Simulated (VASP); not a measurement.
A VASP 6.6.1 single-point calculation on LuP

INCAR

```
NELM = 69
NSW = 0
ENCUT = 520
SIGMA = 0.02
IBRION = -1
NBANDS = 14
EDIFF = 1E-7
GGA = PS
LREAL = .FALSE.
LASPH = .TRUE.
LCHARG = .FALSE.
ISIF = 2
LWAVE = .FALSE.
AMIX = 2
IMIX = 1
BMIX = 0.0001
ISMEAR = -1
PREC = Accurate
```

KPOINTS

```
KPOINTS created by Atomic Simulation Environment
0
Gamma
8 8 8
0 0 0
```

POSCAR

```
Lu P
 1.0000000000000000
    -0.0000000000000000    2.7599572900502949    2.7599572900502949
     2.7599572900502949    0.0000000000000000    2.7599572900502949
     2.7599572900502949    2.7599572900502949   -0.0000000000000000
 Lu  P
   1   1
Cartesian
  0.0000000000000000  0.0000000000000000  0.0000000000000000
  2.7599572900502944  2.7599572900502944  2.7599572900502944
```

The recommended PBE PAW datasets give the neutral cell 14 valence electrons.

Command

```
mpirun -np 1 vasp_std
```

OSZICAR

```
N       E                     dE             d eps       ncg     rms          rms(c)
DAV:   1     0.365880409749E+02    0.36588E+02   -0.64053E+03  1212   0.106E+03
DAV:   2    -0.125686759686E+02   -0.49157E+02   -0.46768E+02  1350   0.397E+02
DAV:   3    -0.142347559584E+02   -0.16661E+01   -0.16462E+01  1254   0.493E+01
DAV:   4    -0.142503418039E+02   -0.15586E-01   -0.15441E-01  1216   0.269E+00
DAV:   5    -0.142504511398E+02   -0.10934E-03   -0.10932E-03  1068   0.244E-01    0.237E+01
DAV:   6    -0.197888796696E+02   -0.55384E+01   -0.30007E+01  1372   0.612E+01    0.254E+01
DAV:   7    -0.981967989365E+02   -0.78408E+02   -0.35110E+02  1544   0.341E+02    0.342E+01
DAV:   8    -0.600504892853E+03   -0.50231E+03   -0.42313E+03  1132   0.758E+02    0.611E+02
DAV:   9    -0.328354976913E+04   -0.26830E+04   -0.24633E+04  1364   0.235E+03    0.123E+03
DAV:  10    -0.918564892017E+04   -0.59021E+04   -0.55977E+04  1448   0.117E+03    0.361E+03
DAV:  11    -0.185396698726E+05   -0.93540E+04   -0.84732E+04  1370   0.135E+03    0.600E+03
DAV:  12    -0.301316174826E+05   -0.11592E+05   -0.10952E+05  1414   0.147E+03    0.935E+03
DAV:  13    -0.455321993157E+05   -0.15401E+05   -0.14223E+05  1280   0.247E+03    0.127E+04
DAV:  14    -0.629169219146E+05   -0.17385E+05   -0.16451E+05  1386   0.206E+03    0.166E+04
```

Standard output (part)

```
POSCAR found type information on POSCAR LuP
 POSCAR found :  2 types and       2 ions
 LDA part: xc-table for (Slater+PW92), standard interpolation
 POSCAR, INCAR and KPOINTS ok, starting setup
 WAVECAR not read
 entering main loop
|     EEEEEEE  RRRRRR   RRRRRR   OOOOOOO  RRRRRR      ###     ###     ###     |
|     E        R     R  R     R  O     O  R     R     ###     ###     ###     |
|     E        R     R  R     R  O     O  R     R     ###     ###     ###     |
|     EEEEE    RRRRRR   RRRRRR   O     O  RRRRRR       #       #       #      |
|     E        R    R   R    R   O     O  R    R      ###     ###     ###     |
|     EEEEEEE  R     R  R     R  OOOOOOO  R     R     ###     ###     ###     |
|     ERROR FEXCP: supplied Exchange-correletion table                        |
|      is too small, maximal index : 4481                                     |
|       ---->  I REFUSE TO CONTINUE WITH THIS SICK JOB ... BYE!!! <----       |
```

VASP stopped with an error.

The fault: mixing far too strong.

The run took about 26 s on one core of a shared host (Intel Xeon Platinum 8488C) and held 0.17 GiB at most.
